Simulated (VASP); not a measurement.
VASP runs on MoP (space group P-6m2) share one base input (PBE GGA, plane waves, VASP's PBE PAW potentials (set 64)) and change the settings named in each case.

File KPOINTS:
```
K-points
0
Gamma
8 8 7
0 0 0
```

### POSCAR
```
MoP
1
    3.2347600000     0.0000000000     0.0000000000
   -1.6173800000     2.8013840000     0.0000000000
    0.0000000000     0.0000000000     3.1822800000
Mo P
1 1
Direct
  0.0000000000   0.0000000000   0.0000000000
  0.3333330000   0.6666670000   0.5000000000
```

### INCAR
```
LREAL=.FALSE.
EDIFF=1E-6   # SCF stop (eV)
PREC=Accurate
LASPH=.TRUE.
GGA=PE   # PBE
NELM=100   # most electronic steps
LWAVE=.FALSE.
LMAXMIX=4
ENCUT=300
ISIF=2   # forces and stress, cell fixed
ALGO=Normal
LCHARG=.FALSE.
SIGMA=0.1   # width (eV)
ISMEAR=-1   # Fermi-Dirac
SYSTEM=MoP
```

POTCAR, in this order: Mo_sv P (PBE.64 set). Program: vasp_std.

```json
[
 {"change": "base run", "E(σ→0) (eV/atom)": "-8.8326", "pressure (GPa)": "1.62", "−TS (eV)": "-0.0237"},
 {"change": "GGA = PS", "E(σ→0) (eV/atom)": "-9.5245", "pressure (GPa)": "(withheld)", "−TS (eV)": "-0.0237"},
 {"change": "GGA_COMPAT = .FALSE., LNONCOLLINEAR = .TRUE., LSORBIT = .TRUE., MAGMOM = 0.0 0.0 0.0 0.0 0.0 0.0, program vasp_ncl", "E(σ→0) (eV/atom)": "-8.8819", "pressure (GPa)": "(withheld)", "−TS (eV)": "-0.0237"},
 {"change": "KPOINTS 2×2×2 Γ-centred mesh", "E(σ→0) (eV/atom)": "-8.3188", "pressure (GPa)": "11.76", "−TS (eV)": "-0.0262"}
]
```

Task: Some entries are withheld; supply them.

Result: 
- GGA = PS, pressure (GPa): -4.47
- GGA_COMPAT = .FALSE., LNONCOLLINEAR = .TRUE., LSORBIT = .TRUE., MAGMOM = 0.0 0.0 0.0 0.0 0.0 0.0, program vasp_ncl, pressure (GPa): 1.65

Energies of different potentials or functionals have different zeros.  At 300 eV the pressure can carry a Pulay error.

Left out are runs that ran out of time, are held back, or changed the cell or the kind of run, fixed moments of cells without a moment, rows past the twelfth, gaps on odd meshes, pressures of charged cells and columns that move by less than the noise.

The structure comes from a computed database's MoP entry (P-6m2); how it stands against other phases isn't given here. The cell was not relaxed at this level.
